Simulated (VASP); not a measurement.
These are PBEsol GGA, VASP's PBE PAW potentials (set 64) (plane waves; VASP) values and carry that method's errors.

VASP input:

**POSCAR**
```
Mg2Si
1.0
  0.0000000000   3.0826406396   3.0826406396
  3.0826406396   0.0000000000   3.0826406396
  3.0826406396   3.0826406396   0.0000000000
Mg Si
2 1
Cart
  1.5413203198   1.5413203198   1.5413203198
  4.6239609594   4.6239609594   4.6239609594
  0.0000000000   0.0000000000   0.0000000000
```

**KPOINTS**
```
Automatic mesh
0
Gamma
6 6 6
0 0 0
```

**INCAR**
```
GGA=PS   ! PBEsol
ENCUT=500   ! plane-wave cut-off (eV)
ALGO=Normal   ! blocked Davidson
SIGMA=0.05   ! width (eV)
NELM=100
EDIFF=1E-6
PSTRESS=100   ! kbar
EDIFFG=-0.02
LCHARG=.False.
LREAL=.False.   ! projection in real space or not
LASPH=.True.   ! aspherical one-centre terms
SYSTEM=Mg2Si
IBRION=2   ! conjugate gradients
ISMEAR=0
PREC=Accurate
LWAVE=.False.
NSW=40
ISIF=3   ! ions, shape and volume
```

POTCAR, in this order: Mg Si (PBE.64 set). Program: vasp_std.

Energy and stress use the plane-wave basis of the starting cell.

**Question.** What does the run give for the energy per atom (σ→0), volume per atom, band gap (on the k-mesh)?

**Answer.** 
energy per atom (σ→0): -3.142 eV/atom
band gap (on the k-mesh): none (metal, semimetal or under 0.01 eV)
volume per atom: 18.41 Å³/atom

OSZICAR:
```
...
       N       E                     dE             d eps       ncg     rms          rms(c)
DAV:   1    -0.943277900689E+01   -0.12341E+00   -0.14783E-01   272   0.224E+00    0.351E-01
DAV:   2    -0.942749224651E+01    0.52868E-02   -0.14219E-02   256   0.601E-01    0.176E-01
DAV:   3    -0.942665474354E+01    0.83750E-03   -0.33940E-03   256   0.273E-01    0.360E-02
DAV:   4    -0.942660199003E+01    0.52754E-04   -0.62867E-05   272   0.647E-02    0.247E-02
DAV:   5    -0.942657907441E+01    0.22916E-04   -0.46976E-06   336   0.187E-02    0.105E-02
DAV:   6    -0.942657921213E+01   -0.13772E-06   -0.77514E-08   128   0.188E-03
   3 F= -.59797541E+01 E0= -.59795198E+01  d E =-.547609E-01
```

The compound is Mg2Si in the antifluorite structure. This run relaxes it under an external pressure of 10 GPa. F and E0 in the last OSZICAR line include the pV term, while the energy per atom leaves it out. Symmetry was kept, so distortions that lower it aren't found. The k-mesh is coarse (spacing up to 0.30 per Å, 2π included), so the numbers may not be converged in it.
